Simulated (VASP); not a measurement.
A convergence study with VASP on Fe3Ge (space group Pm-3m): one setting is varied, all else stays as given below, so the limit is that of these other settings. Each run relaxes cell and ions from the cell shown.

```yaml
crystal:
  lattice:
    - [3.66050, 0.00000, 0.00000]
    - [0.00000, 3.66050, 0.00000]
    - [0.00000, 0.00000, 3.66050]
  atoms:
    - { symbol: Fe, position: [0.00000, 0.50000, 0.50000] }
    - { symbol: Fe, position: [0.50000, 0.00000, 0.50000] }
    - { symbol: Fe, position: [0.50000, 0.50000, 0.00000] }
    - { symbol: Ge, position: [0.00000, 0.00000, 0.00000] }
```

All values below come from PBEsol GGA, VASP's PBE PAW potentials (set 64) (plane waves; VASP). The tightest run used: 550 eV cut-off, 12×12×12 Γ-centred mesh, first-order Methfessel-Paxton smearing of 0.10 eV, potentials Fe Ge_d.

```json
[
 {"setting": "2×2×2 mesh", "relaxed volume (Å³/atom)": "11.732", "E (eV/atom)": "-7.9600", "moment (μB)": "7.053", "irreducible k-points": "4"},
 {"setting": "3×3×3 mesh", "relaxed volume (Å³/atom)": "11.494", "E (eV/atom)": "-8.0519", "moment (μB)": "6.087", "irreducible k-points": "4"},
 {"setting": "4×4×4 mesh", "relaxed volume (Å³/atom)": "11.519", "E (eV/atom)": "-8.0691", "moment (μB)": "6.300", "irreducible k-points": "10"}
]
```

**Question.** These are the cheaper rows. Estimate the results at 12×12×12 mesh, and how far the last row shown lies from them.

**Answer.** 
```json
[
 {"quantity": "relaxed volume (Å³/atom)", "tightest run": "11.503", "last row shown is off by": "0.016"},
 {"quantity": "E (eV/atom)", "tightest run": "-8.0591", "last row shown is off by": "-0.0101"},
 {"quantity": "moment (μB)", "tightest run": "6.216", "last row shown is off by": "0.084"}
]
```

The structure comes from a computed database's Fe3Ge entry (Pm-3m); how it stands against other phases isn't given here.
